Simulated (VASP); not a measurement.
VASP input:

File KPOINTS:
```
Automatic mesh
0
Gamma
6 6 6
0 0 0
```

File POSCAR:
```
Cs
1
   -3.1110212298     3.1110261404     3.1109433296
    3.1109768923    -3.1110007887     3.1109887498
    3.1109407469     3.1110139279    -3.1110388132
Cs
1
Direct
  0.0000000000   0.0000000000   0.0000000000
```

INCAR:
```
SYSTEM = Cs
PREC = Accurate
ENCUT = 400
EDIFF = 1E-6
NELM = 100
ALGO = Normal
LREAL = .FALSE.
LASPH = .TRUE.
ISMEAR = 1
SIGMA = 0.1
GGA = PE
LMAXMIX = 4
LWAVE = .FALSE.
LCHARG = .FALSE.
ISIF = 2
```

POTCAR, in this order: Cs_sv (PBE.64 set). Program: vasp_std.

### Question
One choice in this input is risky. Which, and does it do harm here?

### Answer
The risk: the lattice vectors carry noise near SYMPREC. Here it harms the cost, not the result: VASP finds only 4 of the 48 symmetry operations and so needs 68 irreducible k-points in place of 16, but the run (PBE GGA, plane waves, VASP's PBE PAW potentials (set 64)) converges to the same energy and pressure as with the safe setting.
OSZICAR:
```
       N       E                     dE             d eps       ncg     rms          rms(c)
DAV:   1     0.489083692422E+02    0.48908E+02   -0.25365E+03  1088   0.635E+02
DAV:   2     0.334365259829E+01   -0.45565E+02   -0.44948E+02  1400   0.117E+02
DAV:   3    -0.779490263076E+00   -0.41231E+01   -0.41213E+01  1128   0.418E+01
DAV:   4    -0.834328594953E+00   -0.54838E-01   -0.54830E-01  2000   0.579E+00
DAV:   5    -0.834386719045E+00   -0.58124E-04   -0.58124E-04  1432   0.109E-01    0.130E-01
DAV:   6    -0.835114669439E+00   -0.72795E-03   -0.13333E-03  1880   0.211E-01    0.896E-02
DAV:   7    -0.836218621831E+00   -0.11040E-02   -0.36913E-03  1344   0.361E-01    0.354E-02
DAV:   8    -0.836306266308E+00   -0.87644E-04   -0.13067E-04  1760   0.859E-02    0.401E-03
DAV:   9    -0.836307770185E+00   -0.15039E-05   -0.28959E-06  1728   0.102E-02    0.260E-03
DAV:  10    -0.836307165301E+00    0.60488E-06   -0.81136E-07  1688   0.473E-03
   1 F= -.83630717E+00 E0= -.83431622E+00  d E =-.597282E-02
```

The compound is Cs in the bcc structure. The cell was not relaxed at this level.
